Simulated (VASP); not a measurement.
Crystal: PtF2.

```
Pt F
1.0
     0.00000    2.55255    2.55255
     2.55255    0.00000    2.55255
     2.55255    2.55255    0.00000
Pt F
1 2
Direct
  0.00000 0.00000 0.00000
  0.25000 0.25000 0.25000
  0.75000 0.75000 0.75000
```

The cell comes from a database or a generator and needn't be the stable form of this composition.

Base run:

```yaml
Program: VASP 6.6.1
Functional: PBE
Potentials_or_basis: VASP PAW PBE potentials, release 64 (Pt, F)
Cutoff: 520 eV
k_mesh: 6 × 6 × 6
Occupations: gaussian, width 0.05 eV
Spin: collinear spin, ferromagnetic start
Starting_moments: "[0.5, 0.0, 0.0] μB"
Hubbard_terms: Pt d U = 3 eV
```

Its results: pressure 35.8 GPa; site moments Pt +1.59; F +0.22 μB.

Question: After a change of settings the same cell gave: pressure 32.0 GPa; site moments Pt +0.80; F +0.10 μB. Which change was it?
A. hubbard terms from Pt d U = 3 eV to none; further incar settings from ALGO = Normal; EDIFF = 1e-06; NBANDS = 23 to ALGO = Fast; EDIFF = 1e-07; NBANDS = 23
B. further incar settings from ALGO = Normal; EDIFF = 1e-06; NBANDS = 23 to ALGO = Normal; EDIFF = 1e-07; NBANDS = 23; fixed moment from none to 1 μB
C. hubbard terms from Pt d U = 3 eV to none; further incar settings from ALGO = Normal; EDIFF = 1e-06; NBANDS = 23 to ALGO = Normal; EDIFF = 1e-07; NBANDS = 23
D. hubbard terms from Pt d U = 3 eV to none; further incar settings from ALGO = Normal; EDIFF = 1e-06; NBANDS = 23 to ALGO = Normal; EDIFF = 1e-07

Answer: B.

Caveats: the pressure on the cell as given is tens of GPa; the total moment is fixed, so each spin has its own Fermi level (some runs).

Wall-clock times with 3 atoms in the input: PBE+U single point (3 runs), 26 to 34 s each; PBE single point (3 runs), 43 s to 2.9 min each. They ran on one MPI rank of AMD EPYC 7R43 (Zen 3). Launch command: `mpirun -np 1 vasp_std > vasp.out`. Each time covers all that its run computed. The hosts were shared with other jobs.
